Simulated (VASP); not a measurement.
# Al15CrN16 (a cell with a defect) in VASP: single point with PBE

Aim: the single point of Al15CrN16 (a cell with a defect) with PBE.

All numbers are computed with VASP 6.6.1; they aren't measurements. Logs are shortened: lines on timing, memory, paths and dates and some standing lists are left out, and cuts for length are marked.

## (1) The structure

The cell holds a defect, 32 atoms: a = 6.260 Å, b = 6.260 Å, c = 10.036 Å, α = 90.00°, β = 90.00°, γ = 120.00°.

The cell was built by a generator and needn't be a form met in nature.

## (2) Single point, PBE, collinear spin, typed start

INCAR reads:

```
SYSTEM = Al15CrN16
PREC = Accurate ; ENCUT = 520
EDIFF = 1E-6 ; ISMEAR = -1
SIGMA = 0.01 ; LREAL = Auto
LASPH = .True. ; NELM = 150
ALGO = Normal ; ISIF = 2
LWAVE = .False. ; LCHARG = .False.
ISPIN = 2 ; MAGMOM = 0 0 0 0 0 0 0 0 0 0 0 0 0 0 0 0 0 0 0 0 0 0 0 0 0 0 0 0 0 0 0 3
LORBIT = 11 ; NUPDOWN = 3.0
LMAXMIX = 4 ; GGA = PE
NBANDS = 94
```

KPOINTS reads:

```
Automatic mesh
0
Gamma
  1 1 1
  0 0 0
```

POSCAR reads:

```
Al15CrN16
1.0
    6.2604524200      0.0000000000      0.0000000000
   -3.1302262100      5.4217108400      0.0000000000
    0.0000000000      0.0000000000     10.0359608300
Al N Cr
15 16 1
Direct
    0.3340462000      0.1653533000      0.2461301700
    0.1684470100      0.3309507900      0.4980657600
    0.3340448700      0.1653545200      0.7461704300
    0.1676409300      0.3317552800      0.9969192300
    0.3349071700      0.6657811900      0.2414211000
    0.1684541800      0.8341698500      0.4980693800
    0.3326497300      0.6646517000      0.7499842700
    0.1676472300      0.8325492900      0.9969183700
    0.8336152900      0.1644885000      0.2414211100
    0.6652323500      0.3309463500      0.4980689900
    0.8347417700      0.1667413600      0.7499849500
    0.6668512100      0.3317517800      0.9969185000
    0.8336188100      0.6657795000      0.2414237000
    0.8347508500      0.6646459200      0.7499824500
    0.6673817800      0.8320122500      0.9900892500
    0.1685142800      0.3308812500      0.1892644000
    0.3340437200      0.1653587800      0.4413633100
    0.1670042700      0.3323879200      0.6894781000
    0.3340458400      0.1653558800      0.9383176000
    0.1685202900      0.8342946700      0.1892641800
    0.3291971100      0.6629353500      0.4356598200
    0.1670174000      0.8312841000      0.6894808500
    0.3297836100      0.6632207300      0.9422568100
    0.6651051100      0.3308782000      0.1892640600
    0.8364631200      0.1702000500      0.4356573800
    0.6681159800      0.3323795000      0.6894806600
    0.8361752000      0.1696101400      0.9422572200
    0.6673819400      0.8320113600      0.1839373200
    0.8364716900      0.6629297400      0.4356724500
    0.6673823900      0.8320073500      0.7110912500
    0.8361842900      0.6632154100      0.9422554700
    0.6673756200      0.8320215600      0.4953537400
```

Potentials or basis: VASP PAW PBE potentials, release 64 (Al, N, Cr_pv).

On the command line:

```sh
$ cat potpaw_PBE.64/Al/POTCAR potpaw_PBE.64/N/POTCAR potpaw_PBE.64/Cr_pv/POTCAR > POTCAR
$ mpirun -np 1 vasp_gam > vasp.out
```

OUTCAR:

```text
SYSTEM = Al15CrN16
   PREC = Accurate
   ENCUT = 520
   EDIFF = 1E-6
   ISMEAR = -1
   LREAL = Auto
   LASPH = .True.
   NELM = 150
   ISIF = 2
   ISPIN = 2
   LORBIT = 11
   NUPDOWN = 3.0
   GGA = PE

 ion  position               nearest neighbor table
   1  0.334  0.165  0.246-  20 1.88  24 1.88  16 1.88  17 1.96   8 3.08  12 3.08   4 3.08   6 3.10
                            10 3.10   2 3.10   5 3.13   9 3.13  13 3.13  13 3.13   9 3.13   5 3.13
   2  0.168  0.331  0.498-  17 1.88  21 1.91  25 1.91  18 1.92   3 3.07   1 3.10   7 3.11  11 3.11
                             6 3.11  10 3.11  32 3.13  32 3.13  10 3.15   6 3.15   5 3.15   9 3.15
   3  0.334  0.165  0.746-  22 1.90  26 1.90  18 1.90  19 1.93   6 3.07  10 3.07   2 3.07   8 3.10
                            12 3.10   4 3.10   7 3.13  11 3.13  14 3.13  14 3.13  11 3.13   7 3.13
   4  0.168  0.332  0.997-  23 1.88  27 1.88  19 1.90  16 1.93   9 3.05   5 3.05   7 3.07  11 3.07
                             1 3.08   3 3.10   8 3.13  12 3.13  15 3.13  15 3.13  12 3.14   8 3.14
   5  0.335  0.666  0.241-  16 1.89  20 1.89  28 1.89  21 1.95   4 3.05   8 3.05  15 3.10  32 3.12
                             9 3.12  13 3.12   1 3.13   1 3.13  13 3.14   9 3.14   2 3.15   6 3.15
   6  0.168  0.834  0.498-  17 1.88  29 1.91  21 1.91  22 1.92   3 3.07   1 3.10  14 3.11   7 3.11
                            10 3.11   2 3.11  32 3.13  32 3.13   2 3.15  10 3.15  13 3.15   5 3.15
   7  0.333  0.665  0.750-  30 1.86  22 1.90  18 1.90  23 1.93  15 3.02   4 3.07   8 3.07   2 3.11
                             6 3.11  14 3.12  11 3.12   3 3.13   3 3.13  32 3.13  11 3.14  14 3.14
   8  0.168  0.833  0.997-  31 1.88  23 1.88  19 1.90  20 1.93   5 3.05  13 3.05   7 3.07  14 3.07
                             1 3.08   3 3.10  12 3.13   4 3.13  15 3.13  15 3.13   4 3.14  12 3.14
   9  0.834  0.164  0.241-  16 1.89  24 1.89  28 1.89  25 1.95   4 3.05  12 3.05  15 3.10  32 3.12
[... 17 lines left out ...]
  20  0.169  0.834  0.189-   1 1.88   5 1.89  13 1.89   8 1.93
  21  0.329  0.663  0.436-   6 1.91   2 1.91  32 1.93   5 1.95
[... 8 lines left out ...]
  30  0.667  0.832  0.711-  14 1.86   7 1.86  11 1.86  32 2.17
  31  0.836  0.663  0.942-   8 1.88  12 1.88  15 1.89  14 1.93
  32  0.667  0.832  0.495-  21 1.93  25 1.93  29 1.93  30 2.17   9 3.12   5 3.12  13 3.12   6 3.13
                            10 3.13   2 3.13   2 3.13  10 3.13   6 3.13  11 3.13   7 3.13  14 3.13

  LATTYP: Found a hexagonal cell.
 ALAT       =     6.2604524200
 C/A-ratio  =     1.6030727744

  Lattice vectors:

 A1 = (   6.2604524200,   0.0000000000,   0.0000000000)
 A2 = (  -3.1302262100,   5.4217108400,   0.0000000000)
 A3 = (   0.0000000000,   0.0000000000,  10.0359608300)

Analysis of symmetry for initial positions (statically):
=====================================================================
 Subroutine PRICEL returns:
 Original cell was already a primitive cell.

 Routine SETGRP: Setting up the symmetry group for a
 hexagonal supercell.

 Subroutine GETGRP returns: Found  2 space group operations
 (whereof  1 operations were pure point group operations)
 out of a pool of 24 trial point group operations.

The static configuration has the point symmetry C_1 .
 The point group associated with its full space group is C_1h.

Analysis of symmetry for dynamics (positions and initial velocities):
=====================================================================
 Subroutine PRICEL returns:
 Original cell was already a primitive cell.

 Routine SETGRP: Setting up the symmetry group for a
 hexagonal supercell.

 Subroutine GETGRP returns: Found  2 space group operations
 (whereof  1 operations were pure point group operations)
 out of a pool of 24 trial point group operations.

The dynamic configuration has the point symmetry C_1 .
 The point group associated with its full space group is C_1h.

Analysis of structural, dynamic, and magnetic symmetry:
=====================================================================
 Subroutine PRICEL returns:
 Original cell was already a primitive cell.

 Routine SETGRP: Setting up the symmetry group for a
 hexagonal supercell.

 Subroutine GETGRP returns: Found  2 space group operations
 (whereof  1 operations were pure point group operations)
 out of a pool of 24 trial point group operations.

The overall configuration has the point symmetry C_1 .
 The point group associated with its full space group is C_1h.

 Subroutine INISYM returns: Found  2 space group operations
 (whereof  1 operations are pure point group operations),
 and found     1 'primitive' translations

----------------------------------------------------------------------------------------

                                     Primitive cell

[... 122 lines left out ...]
   LSORBIT =      F    spin-orbit coupling
   LASPH  =      T    aspherical Exc in radial PAW
   ENCUT  =  520.0 eV  38.22 Ry    6.18 a.u.  11.64 11.64 18.66*2*pi/ulx,y,z
   NELM   =    150;   NELMIN=  2; NELMDL= -5     # of ELM steps
   EDIFF  = 0.1E-05   stopping-criterion for ELM
   LREAL  =      T    real-space projection
   EDIFFG = 0.1E-04   stopping-criterion for IOM
   NSW    =      0    number of steps for IOM
   IBRION =     -1    ionic relax: 0-MD 1-quasi-New 2-CG
   NFREE  =      0    steps in history (QN), initial steepest desc. (CG)
   ISIF   =      2    stress and relaxation
   ISYM   =      2    0-nonsym 1-usesym 2-fastsym
   POTIM  = 0.5000    time-step for ionic-motion
   TEBEG  =    0.0;   TEEND  =   0.0 temperature during run
   PSTRESS=    0.0 pullay stress
   NELECT =     137.0000    total number of electrons
   NUPDOWN=       3.0000    fix difference up-down
   EMIN   =  10.00;   EMAX   =-10.00  energy-range for DOS
   EFERMI =   0.00;   METHOD = LEGACY
   ISMEAR =    -1;   SIGMA  =   0.01  broadening in eV -4-tet -1-fermi 0-gaus
   EFERMI_NEDOS =   21; number of points for ismear=-14 and -15
   IALGO  =     38    algorithm
   IMIX   =      4    mixing-type and parameters
     AMIX     =   0.40;   BMIX     =  1.00
     AMIX_MAG =   1.60;   BMIX_MAG =  1.00
  volume/ion in A,a.u.               =      10.65        71.84
  Fermi-wavevector in a.u.,A,eV,Ry     =   1.208411  2.283566 19.868005  1.460257
  Thomas-Fermi vector in A             =   2.344020
   LORBIT       =     11    0 simple, 1 ext, 2 COOP (PROOUT), +10 PAW based schemes
   GGA     = PE    functional components
   LHFCALC =     F    Hartree Fock is set to
   AEXX    =    0.0000 exact exchange contribution
   IVDW    =     0    specifies the selected vdW correction
   LEPSILON=     F    determine dielectric tensor
   LRPA    =     F    only Hartree local field effects (RPA)
 spin polarized calculation
  energy-cutoff  :      520.00
  volume of cell :      340.64
 maximum number of plane-waves:      4582
 NGX is ok and might be reduce to    48
   NGX = 23   NGY = 23   NGZ = 37

 number of electron     136.9999990 magnetization       2.9999999

 Free energy of the ion-electron system (eV)
  ---------------------------------------------------
  ext. energy  EPLUGINS =         0.00000000
  ---------------------------------------------------
  free energy    TOTEN  =      -232.04725405 eV

  energy without entropy =     -232.04725405  energy(sigma->0) =     -232.04725405

 E-fermi :   6.5516     XC(G=0): -10.8523

 val. band max:        8.5426157989   @ k =   0.0000   0.0000   0.0000
 cond. band min:       9.0618641466   @ k =   0.0000   0.0000   0.0000
 fundamental gap:      0.5192483477
 Fermi energy:         8.7842258862

 spin component 1

 k-point     1 :       0.0000    0.0000    0.0000
  band No.  band energies     occupation
      1     -36.1808      1.00000
      2     -36.1806      1.00000
      3     -35.9059      1.00000
      4      -8.9417      1.00000
      5      -8.1176      1.00000
      6      -8.0342      1.00000
[... 72 lines left out ...]
     79      11.5877      0.00000
     80      11.9130      0.00000
 Fermi energy:         6.5515605824

 spin component 2

 k-point     1 :       0.0000    0.0000    0.0000
  band No.  band energies     occupation
      1     -33.6951      1.00000
      2     -33.6943      1.00000
      3     -32.7510      1.00000
      4      -8.9284      1.00000
      5      -8.1071      1.00000
      6      -8.0226      1.00000
[... 72 lines left out ...]
     79      11.6923      0.00000
     80      11.9970      0.00000
 [bands above 80 left out]

------------------------ aborting loop because EDIFF is reached ----------------------------------------

  FORCE on cell =-STRESS in cart. coord.  units (eV):
  Direction    XX          YY          ZZ          XY          YZ          ZX
  --------------------------------------------------------------------------------------
  -------------------------------------------------------------------------------------
  Total       12.1253029     12.1248094    -12.8574493     -0.0004274     -0.0017904      0.0031010
  in kB       57.0298396     57.0275187    -60.4733985     -0.0020100     -0.0084208      0.0145852
  external PRESSURE =      17.8613199 kB  Pullay stress =       0.0000000 kB

 VOLUME and BASIS-vectors are now :
 -----------------------------------------------------------------------------
  energy-cutoff  :      520.00
  volume of cell :      340.64
      direct lattice vectors                 reciprocal lattice vectors
     6.260452420  0.000000000  0.000000000     0.159732865  0.092221812  0.000000000
    -3.130226210  5.421710840  0.000000000     0.000000000  0.184443625  0.000000000
     0.000000000  0.000000000 10.035960830     0.000000000  0.000000000  0.099641680

 POSITION                                       TOTAL-FORCE (eV/Angst)
 -----------------------------------------------------------------------------------
      1.57369      0.89650      2.47015         0.000978     -0.000564      0.000675
      0.01860      1.79432      4.99857         0.005248     -0.003030     -0.000801
      1.57367      0.89650      7.48854         0.001237     -0.000714     -0.004330
      0.01104      1.79868     10.00504         0.000484     -0.000280     -0.000052
      0.01262      3.60967      2.42289         0.000041      0.000221     -0.000842
     -1.55654      4.52263      4.99860         0.001537      0.006606      0.001076
[... 24 lines left out ...]
      3.15888      3.59576      9.45644        -0.001153      0.000666     -0.000060
      1.57366      4.51098      4.97135        -0.005374      0.003103      0.035846
 -----------------------------------------------------------------------------------
    total drift:                                0.010265     -0.008825      0.007188

  FREE ENERGIE OF THE ION-ELECTRON SYSTEM (eV)
  ---------------------------------------------------
  free  energy   TOTEN  =      -232.0472540472 eV

  energy  without entropy=     -232.0472540472  energy(sigma->0) =     -232.04725405

 total charge

# of ion       s       p       d       tot
------------------------------------------
    1        0.339   0.441   0.000   0.780
    2        0.346   0.442   0.000   0.788
    3        0.339   0.438   0.000   0.778
    4        0.341   0.446   0.000   0.787
    5        0.338   0.437   0.000   0.775
    6        0.346   0.442   0.000   0.788
[... 24 lines left out ...]
   31        1.197   2.689   0.000   3.886
   32        0.322   6.306   4.265  10.893
--------------------------------------------------
tot         24.625  55.594   4.265  84.485

 magnetization (x)

# of ion       s       p       d       tot
------------------------------------------
    1       -0.000   0.000   0.000   0.000
    2        0.008   0.005   0.000   0.012
    3        0.000   0.000   0.000   0.000
    4        0.000   0.001   0.000   0.001
    5        0.004   0.003   0.000   0.007
    6        0.008   0.005   0.000   0.012
[... 24 lines left out ...]
   31        0.002   0.000   0.000   0.002
   32        0.029   0.024   2.603   2.656
--------------------------------------------------
tot          0.067   0.020   2.603   2.691
```

It took 2.5 min on 1 thread of Intel Xeon Platinum 8488C (Sapphire Rapids), shared host; peak memory 0.56 GiB.

Results:

```
Free energy                                           : -232.0473 eV
Pressure                                              : 1.8 GPa
Largest force                                         : 0.052 eV/Å
Net moment                                            : 3.00 μB per cell
Site moments                                          : Al +0.00, +0.01; N +0.00, +0.01, -0.03, +0.02; Cr +2.66 μB
Valence electrons inside the program's atomic spheres : Al 0.78, 0.79, 0.77; N 3.88, 3.87, 3.82, 3.89, 3.86; Cr 10.89
```

Forces in eV/Å, atoms in the order of the input:
```
Al   0.001 -0.001  0.001
Al   0.005 -0.003 -0.001
Al   0.001 -0.001 -0.004
Al   0.000  0.000  0.000
Al   0.000  0.000 -0.001
Al   0.002  0.007  0.001
Al   0.001  0.000 -0.002
Al   0.003 -0.001  0.000
Al   0.000  0.000 -0.001
Al  -0.005 -0.005  0.001
Al   0.000 -0.001 -0.002
Al   0.002 -0.002  0.000
Al   0.001 -0.001  0.001
Al  -0.004  0.002 -0.001
Al   0.003 -0.001 -0.001
N   -0.001  0.001  0.001
N    0.000  0.000 -0.002
N   -0.003  0.002  0.002
N   -0.001  0.000  0.003
N   -0.001 -0.001  0.000
N   -0.043 -0.024 -0.018
N    0.000 -0.004  0.002
N    0.000  0.001 -0.001
N    0.001  0.001  0.000
N    0.000  0.049 -0.018
N    0.003  0.002  0.002
N    0.000 -0.001 -0.001
N   -0.001  0.000  0.007
N    0.042 -0.024 -0.019
N   -0.001  0.000  0.016
N   -0.001  0.001  0.000
Cr  -0.005  0.003  0.036
```

Caveat: the total moment is fixed, so each spin has its own Fermi level.
